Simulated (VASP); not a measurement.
Computed with PBEsol GGA, VASP's PBE PAW potentials (set 64) (plane waves; VASP).

The input files of a VASP run:

**KPOINTS**
```
k-points along high-symmetry lines
15
Line-mode
Reciprocal
  0.000000   0.000000   0.000000 ! GAMMA
  0.500000   0.000000   0.500000 ! X

  0.500000   0.000000   0.500000 ! X
  0.625000   0.250000   0.625000 ! U

  0.375000   0.375000   0.750000 ! K
  0.000000   0.000000   0.000000 ! GAMMA

  0.000000   0.000000   0.000000 ! GAMMA
  0.500000   0.500000   0.500000 ! L

  0.500000   0.500000   0.500000 ! L
  0.500000   0.250000   0.750000 ! W

  0.500000   0.250000   0.750000 ! W
  0.500000   0.000000   0.500000 ! X
```

INCAR:
```
# general
SYSTEM = Be2B
PREC   = Accurate
ENCUT  = 520   # plane-wave cut-off (eV)
LREAL  = F   # projection in real space or not
LASPH  = T   # aspherical one-centre terms
ICHARG = 11

# electronic loop
EDIFF  = 1E-7   # SCF stop (eV)
NELM   = 100
ALGO   = Normal

# smearing
ISMEAR = 0   # Gaussian
SIGMA  = 0.05   # width (eV)

# functional
GGA    = PS

# output
LWAVE  = F
LCHARG = F
LORBIT = 11   # lm-projected
```

POSCAR:
```
Be2B
4.5555510
  0.0000000000   0.5000000093   0.5000000093
  0.5000000093   0.0000000000   0.5000000093
  0.5000000093   0.5000000093   0.0000000000
Be B
2 1
Cart
  0.2500000046   0.2500000046   0.2500000046
  0.7500000139   0.7500000139   0.7500000139
  0.0000000000   0.0000000000   0.0000000000
```

POTCAR, in this order: Be B (PBE.64 set). Program: vasp_std. Read from the step before: CHGCAR.

The resulting files:

File OUTCAR:
```
 ion  position               nearest neighbor table
   1  0.250  0.250  0.250-   3 1.97   3 1.97   3 1.97   3 1.97   2 2.28   2 2.28   2 2.28   2 2.28
                             2 2.28   2 2.28
   2  0.750  0.750  0.750-   3 1.97   3 1.97   3 1.97   3 1.97   1 2.28   1 2.28   1 2.28   1 2.28
                             1 2.28   1 2.28
   3  0.000  0.000  0.000-   2 1.97   2 1.97   2 1.97   1 1.97   1 1.97   1 1.97   2 1.97   1 1.97
  LATTYP: Found a face centered cubic cell.
 ALAT       =     4.5555510846
 Subroutine PRICEL returns:
 Original cell was already a primitive cell.
 Subroutine GETGRP returns: Found 48 space group operations
The static configuration has the point symmetry O_h .
The dynamic configuration has the point symmetry O_h .
 Subroutine INISYM returns: Found 48 space group operations
   k-points           NKPTS =     90   k-points in BZ     NKDIM =     90   number of bands    NBANDS=      7
   number of dos      NEDOS =    301   number of ions     NIONS =      3
   total plane-waves  NPLWV =  13824
   dimension x,y,z NGX =    24 NGY =   24 NGZ =   24
   dimension x,y,z NGXF=    48 NGYF=   48 NGZF=   48
   ions per type =               2   1
   PREC   = accura    normal or accurate (medium, high low for compatibility)
   ISTART =      0    job   : 0-new  1-cont  2-samecut
   ICHARG =     11    charge: 1-file 2-atom 10-const
   ISPIN  =      1    spin polarized calculation?
   LNONCOLLINEAR =      F non collinear calculations
...
```

OSZICAR:
```
       N       E                     dE             d eps       ncg     rms          rms(c)
DAV:   1     0.382268825439E+01    0.38227E+01   -0.31729E+03  1260   0.813E+02
DAV:   2    -0.138805065715E+02   -0.17703E+02   -0.16641E+02  1883   0.115E+02
DAV:   3    -0.141657369161E+02   -0.28523E+00   -0.27701E+00  1743   0.145E+01
DAV:   4    -0.141678198574E+02   -0.20829E-02   -0.20828E-02  1981   0.733E-01
DAV:   5    -0.141678238833E+02   -0.40259E-05   -0.40259E-05  1729   0.168E-02
DAV:   6    -0.141678238932E+02   -0.99508E-08   -0.97681E-08  1981   0.694E-04
   1 F= -.14167824E+02 E0= -.14167358E+02  d E =-.932693E-03
```

### OUTCAR
```
 val. band max:        6.3423912021   @ k =   0.1786   0.0000   0.1786

 cond. band min:       6.4724144829   @ k =   0.2500   0.2500   0.2500



 k-point     1 :       0.0000    0.0000    0.0000
  band No.  band energies     occupation
      1      -6.1740      2.00000
      2       8.0485      0.00000
      3       8.0485      0.00000
      4       8.0485      0.00000
      5       9.7342      0.00000
      6       9.7342      0.00000
      7       9.7342      0.00000

 k-point     2 :       0.0357    0.0000    0.0357
  band No.  band energies     occupation
      1      -6.1470      2.00000
      2       7.7415      0.00000
      3       7.7415      0.00000
      4       7.9699      0.00000
      5       9.7457      0.00000
      6      10.0703      0.00000
      7      10.0703      0.00000

 k-point     3 :       0.0714    0.0000    0.0714
  band No.  band energies     occupation
      1      -6.0661      2.00000
      2       7.1427      0.00000
      3       7.1427      0.00000
      4       7.7416      0.00000
      5       9.7794      0.00000
      6      10.7550      0.00000
      7      10.7550      0.00000

 k-point     4 :       0.1071    0.0000    0.1071
  band No.  band energies     occupation
      1      -5.9314      2.00000
      2       6.4993      0.26915
      3       6.4993      0.26915
      4       7.3814      0.00000
      5       9.8339      0.00000
      6      11.5367      0.00000
      7      11.5367      0.00000

 k-point     5 :       0.1429    0.0000    0.1429
  band No.  band energies     occupation
      1      -5.7433      2.00000
      2       5.8757      2.00000
      3       5.8757      2.00000
      4       6.9092      0.00000
      5       9.9062      0.00000
      6      12.3458      0.00000
      7      12.3458      0.00000

 k-point     6 :       0.1786    0.0000    0.1786
  band No.  band energies     occupation
      1      -5.5023      2.00000
      2       5.2928      2.00000
...
```

The density is held fixed in this step, so its total energy and stress have no physical meaning.

The structure comes from a measured Be2B entry (Fm-3m) of the Crystallography Open Database, whose conditions weren't checked. It was relaxed first, which changed the volume by -7 %. The electron count is odd and the run is not spin-polarised, which forces a metal.
